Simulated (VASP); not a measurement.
Here is the system:

```yaml
crystal:
  lattice:
    - [4.15261, 0.00000, 0.00000]
    - [0.00000, 4.15261, 0.00000]
    - [0.00000, 0.00000, 4.15261]
  atoms:
    - { symbol: La, position: [0.99807, 0.99790, 0.00376] }
    - { symbol: B, position: [0.79995, 0.50165, 0.50041] }
    - { symbol: B, position: [0.19945, 0.50018, 0.49502] }
    - { symbol: B, position: [0.49983, 0.79580, 0.50063] }
    - { symbol: B, position: [0.50505, 0.19858, 0.50001] }
    - { symbol: B, position: [0.49532, 0.50294, 0.80185] }
    - { symbol: B, position: [0.50234, 0.50294, 0.19831] }
```

All values below come from PBE GGA, VASP's PBE PAW potentials (set 64) (plane waves; VASP). Run with 400 eV cut-off, 6×6×6 Γ-centred mesh, Fermi-Dirac smearing of 0.050 eV, potentials La B.

At this cut-off the stress carries a Pulay error, which pulls relaxed volumes low.

Which forces act on the atoms, in eV/Å?

```csv
atom,Fx,Fy,Fz
La1,0.055,0.080,-0.100
B2,0.103,-0.184,-0.018
B3,0.044,-0.137,0.255
B4,0.033,0.721,-0.013
B5,-0.286,0.011,0.029
B6,0.219,-0.250,-0.351
B7,-0.167,-0.241,0.200
```

Give the stress tensor in GPa (positive for a compressed cell).

```
 0.31   0.32   0.13
 0.32   0.46  -0.07
 0.13  -0.07   0.24
```
The pressure is its mean diagonal, 0.33 GPa.

The structure comes from a computed database's LaB6 entry; how it stands against other phases isn't given here. The cell was not relaxed at this level, atoms are displaced from their ideal sites. The electron count is odd and the run is not spin-polarised, which forces a metal.
